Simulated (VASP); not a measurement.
**A VASP study of BaBi (LDA): structure first, properties next**

Aim: relax BaBi, then compute properties on the relaxed cell. The steps: relaxing cell and atoms (LDA), second relaxation, single point with fields (LDA), band structure (LDA), total and projected DOS (LDA), band structure (LDA + SOC), volume scan with LDA, fit for LDA and core-level energies (LDA). The cell is invented: it takes the structure of a Materials Project entry for SbPb (space group 65 there), with all of its atoms replaced by other elements, volume scaled by an estimate. It may not be a known or stable phase.

Main program and level: VASP 6.6.1; LDA; plane waves and PAW (Bi_d, Ba_sv), in the first sound run; inputs show where later runs differ.

### 1. Set-up

Before any relaxation, the start is as follows. Symmetry: Cmmm, No. 65, orthorhombic system. The conventional cell has a = 4.177 Å, b = 5.394 Å, c = 5.487 Å, α = 90.00°, β = 90.00°, γ = 90.00°. Nearest to Bi lie 4 Bi at 3.41 Å and 4 Ba at 3.45 Å. Ba has 4 Ba at 3.41 Å and 4 Bi at 3.45 Å nearest. It derives from SbPb. It takes the structure of a Materials Project entry for SbPb (space group 65 there), with all of its atoms replaced by other elements, volume scaled by an estimate. Farther neighbours are not listed.

Structure file:

```
Bi Ba
1.0
     2.08868   -2.69693    0.00000
     2.08868    2.69693    0.00000
     0.00000    0.00000    5.48725
Bi Ba
1 1
Direct
  0.50000 0.50000 0.50000
  0.00000 0.00000 0.00000
```

### 2. Relaxing cell and atoms (LDA)

Properties are meant for the cell that this level of theory prefers, so cell and atoms are relaxed first (ISIF = 3) until forces and stress are small; EDIFFG sets the threshold. LDA, the lowest rung, knows the local density alone.

Contents of INCAR:

```
SYSTEM = BaBi
PREC = Accurate
ENCUT = 400
EDIFF = 1E-06
NELM = 100
ISMEAR = 0
SIGMA = 0.05
LREAL = .FALSE.
ALGO = Normal
GGA = CA
NBANDS = 18
LORBIT = 11
LWAVE = .FALSE.
LCHARG = .FALSE.
IBRION = 2
NSW = 60
ISIF = 3
EDIFFG = -0.01
```

Contents of POSCAR:

```
BaBi
1.0
    2.0886760000     -2.6969270000      0.0000000000
    2.0886760000      2.6969270000      0.0000000000
    0.0000000000      0.0000000000      5.4872460000
Bi Ba
1 1
Direct
    0.5000000000      0.5000000000      0.5000000000
    0.0000000000      0.0000000000      0.0000000000
```

Contents of KPOINTS:

```
Automatic mesh
0
Gamma
7 7 4
0 0 0
```

PAW data sets: Bi_d and Ba_sv (LDA family, release 64).

Run with:

```
$ mpirun -np 1 vasp_std
```

The program printed:

```text
[banner, memory and clock lines left out]
running    1 mpi-ranks, on    1 nodes
 distrk:  each k-point on    1 cores,    1 groups
 distr:  one band on    1 cores,    1 groups

 POSCAR found type information on POSCAR BiBa
 POSCAR found :  2 types and       2 ions
 LDA part: xc-table for (Slater(with rela. corr.)+CA(PZ))
 , standard interpolation
 POSCAR, INCAR and KPOINTS ok, starting setup
 FFT: planning ... GRIDC
 FFT: planning ... GRID_SOFT
 FFT: planning ... GRID
 WAVECAR not read
 entering main loop
       N       E                     dE             d eps       ncg     rms          rms(c)
DAV:   1     0.202209114418E+03    0.20221E+03   -0.11107E+04  1728   0.123E+03
DAV:   2     0.590089731413E+01   -0.19631E+03   -0.19137E+03  1866   0.333E+02
DAV:   3    -0.764462291662E+01   -0.13546E+02   -0.13288E+02  2218   0.985E+01
DAV:   4    -0.806424366794E+01   -0.41962E+00   -0.41889E+00  2476   0.169E+01
DAV:   5    -0.807214932551E+01   -0.79057E-02   -0.79025E-02  2300   0.196E+00    0.573E+00
DAV:   6    -0.786382728359E+01    0.20832E+00   -0.69424E-01  2266   0.483E+00    0.282E+00
DAV:   7    -0.783716407163E+01    0.26663E-01   -0.51240E-02  2128   0.174E+00    0.122E+00
DAV:   8    -0.783198931125E+01    0.51748E-02   -0.17408E-02  2626   0.889E-01    0.996E-02
DAV:   9    -0.783189953611E+01    0.89775E-04   -0.10709E-03  2112   0.258E-01    0.666E-02
DAV:  10    -0.783188772740E+01    0.11809E-04   -0.95227E-05  2564   0.854E-02    0.918E-03
DAV:  11    -0.783188497702E+01    0.27504E-05   -0.15162E-05  1998   0.304E-02    0.459E-03
DAV:  12    -0.783188487166E+01    0.10536E-06   -0.95994E-07  1240   0.866E-03
   1 F= -.78318849E+01 E0= -.78310972E+01  d E =-.783188E+01
 curvature:   0.00 expect dE= 0.000E+00 dE for cont linesearch  0.000E+00
 trial: gam= 0.00000 g(F)=  0.191E-58 g(S)=  0.501E+00 ort = 0.000E+00 (trialstep = 0.100E+01)
 search vector abs. value=  0.501E+00
 bond charge predicted
       N       E                     dE             d eps       ncg     rms          rms(c)
DAV:   1    -0.137943876912E+02   -0.59625E+01   -0.19835E+02  1846   0.197E+02    0.118E+01
DAV:   2    -0.932978360594E+01    0.44646E+01   -0.12943E+01  2074   0.420E+01    0.549E+00
DAV:   3    -0.809036578343E+01    0.12394E+01   -0.42655E+00  2216   0.218E+01    0.960E-01
DAV:   4    -0.808048624157E+01    0.98795E-02   -0.19377E-01  2530   0.305E+00    0.642E-01
DAV:   5    -0.808095520676E+01   -0.46897E-03   -0.15745E-02  2458   0.110E+00    0.305E-01
DAV:   6    -0.808201650721E+01   -0.10613E-02   -0.70132E-03  2816   0.682E-01    0.840E-02
DAV:   7    -0.808204145358E+01   -0.24946E-04   -0.54751E-04  2072   0.183E-01    0.244E-02
DAV:   8    -0.808203649885E+01    0.49547E-05   -0.35956E-05  2528   0.498E-02    0.110E-02
DAV:   9    -0.808203585279E+01    0.64605E-06   -0.36837E-06  1988   0.189E-02
   2 F= -.80820359E+01 E0= -.80807269E+01  d E =-.250151E+00
[... from here on, the cycles between the ionic steps are left out ...]
   3 F= -.80850078E+01 E0= -.80834106E+01  d E =-.253123E+00
   4 F= -.83373775E+01 E0= -.83363187E+01  d E =-.252370E+00
   5 F= -.84170931E+01 E0= -.84156194E+01  d E =-.332085E+00
   6 F= -.84040712E+01 E0= -.84024792E+01  d E =-.319063E+00
   7 F= -.84120511E+01 E0= -.84109937E+01  d E =-.327043E+00
   8 F= -.84377845E+01 E0= -.84371392E+01  d E =-.352777E+00
   9 F= -.84331722E+01 E0= -.84321270E+01  d E =-.348164E+00
  10 F= -.84381392E+01 E0= -.84375005E+01  d E =-.353131E+00
  11 F= -.84697781E+01 E0= -.84688013E+01  d E =-.316390E-01
  12 F= -.84702717E+01 E0= -.84693247E+01  d E =-.321325E-01
  13 F= -.84845972E+01 E0= -.84839730E+01  d E =-.143255E-01
  14 F= -.84850030E+01 E0= -.84843394E+01  d E =-.147313E-01
  15 F= -.84850132E+01 E0= -.84843394E+01  d E =-.147415E-01
  16 F= -.84856517E+01 E0= -.84850362E+01  d E =-.638572E-03
  17 F= -.84856533E+01 E0= -.84850402E+01  d E =-.640135E-03
 curvature:  -0.75 expect dE=-0.193E-03 dE for cont linesearch -0.366E-05
 ZBRENT: accuracy reached
 trial: gam= 0.21211 g(F)=  0.938E-63 g(S)=  0.256E-03 ort = 0.684E-04 (trialstep = 0.137E+01)
 search vector abs. value=  0.328E-03
 bond charge predicted
       N       E                     dE             d eps       ncg     rms          rms(c)
DAV:   1    -0.848833893866E+01   -0.26856E-02   -0.11795E-01  1786   0.286E+00    0.241E-01
DAV:   2    -0.848662532107E+01    0.17136E-02   -0.32015E-03  2180   0.615E-01    0.140E-01
DAV:   3    -0.848584930611E+01    0.77601E-03   -0.22215E-03  2284   0.499E-01    0.269E-02
DAV:   4    -0.848585166626E+01   -0.23601E-05   -0.16939E-04  1974   0.119E-01    0.126E-02
DAV:   5    -0.848585036925E+01    0.12970E-05   -0.86626E-06  2662   0.270E-02    0.321E-03
DAV:   6    -0.848585031751E+01    0.51743E-07   -0.61232E-07  1038   0.550E-03
  18 F= -.84858503E+01 E0= -.84852763E+01  d E =-.197012E-03
 trial-energy change:   -0.000197  1 .order   -0.000192   -0.000371   -0.000012
 step:   1.4165(harm=  1.4203)  dis= 0.00000  next Energy=    -8.485851 (dE=-0.197E-03)
 reached required accuracy - stopping structural energy minimisation
```

Run time: 2 min. Hardware: 1 MPI rank of AMD EPYC 9R45, shared host; peak memory 0.14 GiB.

Lines that name or quote the potential files are left out of all logs, and their timing lines are given in words.

From OUTCAR (step 2):

```text
ion  position               nearest neighbor table
   1  0.500  0.500  0.500-   2 3.45   2 3.45   2 3.45   2 3.45   2 3.85   2 3.85   2 3.85   2 3.85

  LATTYP: Found a base centered orthorhombic cell.
 ALAT       =     4.1773520000
 B/A-ratio  =     1.2912136684
 C/A-ratio  =     1.3135704149

 Subroutine GETGRP returns: Found  8 space group operations
 (whereof  8 operations were pure point group operations)

The static configuration has the point symmetry D_2h.

 Found     48 irreducible k-points:

   k-points           NKPTS =     48   k-points in BZ     NKDIM =     48   number of bands    NBANDS=     18

   dimension x,y,z NGX =    24 NGY =   24 NGZ =   36
   dimension x,y,z NGXF=    48 NGYF=   48 NGZF=   72

   ENCUT  =  400.0 eV  29.40 Ry    5.42 a.u.   5.56  5.56  8.95*2*pi/ulx,y,z

   NELECT =      25.0000    total number of electrons

 k-points in reciprocal lattice and weights: Automatic mesh
   0.00000000  0.00000000  0.00000000       0.005
   0.14285714 -0.00000000  0.00000000       0.020
   0.28571429  0.00000000  0.00000000       0.020
   0.42857143  0.00000000  0.00000000       0.020
   0.14285714  0.14285714  0.00000000       0.010
   0.28571429  0.14285714  0.00000000       0.020
   0.42857143  0.14285714  0.00000000       0.020
  -0.42857143  0.14285714  0.00000000       0.020
  -0.28571429  0.14285714  0.00000000       0.020
[...]
0.42857143  0.42857143  0.50000000       0.010
  -0.42857143  0.42857143  0.50000000       0.010

 average (electrostatic) potential at core
       1-105.4463       2 -34.6113

 E-fermi :   4.7248

 k-point     1 :       0.0000    0.0000    0.0000
  band No.  band energies     occupation
    ...
      8      -8.2757      2.00000
      9      -8.2697      2.00000
     10      -6.1537      2.00000
     11       4.4595      2.00000
     12       4.7473      0.52369
     13       5.1046      0.00000
     14       6.0327      0.00000
     15       6.0476      0.00000
     16       7.5637      0.00000
     17       9.0790      0.00000
    ...

 k-point     2 :       0.1429   -0.0000    0.0000
  band No.  band energies     occupation
    ...
      8      -8.4951      2.00000
      9      -8.2541      2.00000
     10      -5.9232      2.00000
     11       4.1438      2.00000
     12       4.2307      2.00000
     13       4.9711      0.00000
     14       5.9365      0.00000
     15       6.0013      0.00000
     16       8.8902      0.00000
     17       9.1588      0.00000
    ...

 k-point     3 :       0.2857    0.0000    0.0000
  band No.  band energies     occupation
    ...
      8      -8.4315      2.00000
      9      -8.2120      2.00000
     10      -5.4462      2.00000
     11       2.4145      2.00000
     12       3.7475      2.00000
     13       5.3615      0.00000
     14       5.6723      0.00000
     15       7.4380      0.00000
     16       9.3097      0.00000
     17       9.6624      0.00000
    ...

  Total        0.0127077     -0.0066013      0.0004098      0.0000000      0.0000000      0.0000000
  in kB        0.2824821     -0.1467411      0.0091096      0.0000000      0.0000000      0.0000000
  external PRESSURE =       0.0482835 kB  Pullay stress =       0.0000000 kB

  energy-cutoff  :      400.00
  volume of cell :       72.08
      direct lattice vectors                 reciprocal lattice vectors
     2.768431497 -2.794548550  0.000000000     0.180607684 -0.178919776  0.000000000
     2.768431497  2.794548550  0.000000000     0.180607684  0.178919776  0.000000000
     0.000000000  0.000000000  4.658116171     0.000000000  0.000000000  0.214679060

 POSITION                                       TOTAL-FORCE (eV/Angst)
 -----------------------------------------------------------------------------------
      2.76843      0.00000      2.32906         0.000000      0.000000      0.000000
      0.00000      0.00000      0.00000         0.000000      0.000000      0.000000
 -----------------------------------------------------------------------------------
    total drift:                                0.000000      0.000000     -0.000000

  FREE ENERGIE OF THE ION-ELECTRON SYSTEM (eV)
  ---------------------------------------------------
  free  energy   TOTEN  =        -8.4858503175 eV

  energy  without entropy=       -8.4847023572  energy(sigma->0) =       -8.48527634

 reached required accuracy - stopping structural energy minimisation

 total charge
# of ion       s       p       d       tot
------------------------------------------
    1        1.475   1.554   9.880  12.909
    2        2.023   5.571   0.375   7.968
--------------------------------------------------
tot          3.498   7.125  10.254  20.877

[... 3 further parts left out ...]
```

CONTCAR:

```
BaBi
   1.00000000000000
     2.7684314970171027   -2.7945485501828427    0.0000000000000000
     2.7684314970171027    2.7945485501828427    0.0000000000000000
     0.0000000000000000    0.0000000000000000    4.6581161706244218
  Bi              Ba
     1     1
Direct
     0.5000000000000000    0.5000000000000000    0.5000000000000000
     0.0000000000000000    0.0000000000000000    0.0000000000000000
```

This run has no spin polarisation. Its electron count is odd, so without a moment it is a metal by construction. The k-mesh is coarse for a metal. Harder data sets than Ba_sv exist (the GW ones), and pressures, volumes and forces can shift noticeably with them. After so large a change of volume the plane waves of the start cell no longer fit, so the final stress carries a basis-set error. The run keeps the 8 symmetry operations of its start, so it cannot find a distortion of lower symmetry.

Step by step:

```tsv
step	energy less that of the first step (eV)	largest force (eV/Å)	pressure (GPa)	volume (Å³)
1	0.0000	0.0000	5.71	61.82
2	-0.2502	0.0000	-1.28	72.10
3	-0.2531	0.0000	-2.57	75.43
4	-0.5055	0.0000	-2.05	76.14
5	-0.5852	0.0000	-1.59	76.10
6	-0.5722	0.0000	-0.70	74.91
7	-0.5802	0.0000	-0.85	75.26
8	-0.6059	0.0000	-1.21	75.80
9	-0.6013	0.0000	-1.38	75.98
10	-0.6063	0.0000	-1.27	75.87
11	-0.6379	0.0000	0.43	71.67
12	-0.6384	0.0000	0.68	71.16
13	-0.6527	0.0000	0.25	71.54
14	-0.6531	0.0000	0.20	71.60
15	-0.6531	0.0000	0.18	71.62
16	-0.6538	0.0000	-0.09	72.18
17	-0.6538	0.0000	-0.07	72.20
18	-0.6540	0.0000	0.00	72.08
```

```tsv
cell as run	before	after	change
a (Å)	3.411	3.934	+15.3 %
b (Å)	3.411	3.934	+15.3 %
c (Å)	5.487	4.658	-15.1 %
γ (°)	104.49	90.54	-13.3 %
volume (Å³/atom)	30.91	36.04	+16.6 %
```

Final coordinates:

```xyz
2
Lattice="2.7684 -2.7945 0.0000 2.7684 2.7945 0.0000 0.0000 0.0000 4.6581" Properties=species:S:1:pos:R:3 pbc="T T T"
Bi    2.7684    0.0000    2.3291
Ba    0.0000    0.0000    0.0000
```

Numbers from this step:

```yaml
electrons: 25
bands: 18
irreducible_k_points: 48
symmetry_operations: 8
free_energy_toten: -8.486 eV
energy_at_zero_smearing: -8.485 eV
fermi_energy: 4.725 eV
pressure: 0.004828 GPa
metallic_judged_on_the_points_sampled: yes
scf_cycles_over_all_ionic_steps: 127
```

It ends with forces that vanish by symmetry and a pressure of 0.00 GPa.

(Continued in part 2 of 5.)

[Lines on the potential files, build, host, timing and source positions are cut from VASP's logs without a mark.]

[Logs are printed without paths, hosts, clocks, repeated set-up lines and the standing remarks that a program may print on its own settings, such as how far it seeks lower states.]

[Hosts, paths, dates, database ids (printed as entryN), source tags and the programs' standing remarks are cut or masked in the printed files.]

[A measured line is paired with the nearest computed mode of its activity, which favours agreement.]

[In band tables of VASP the shares of atoms and orbitals are scaled to a sum of 1 inside the atoms' spheres.]
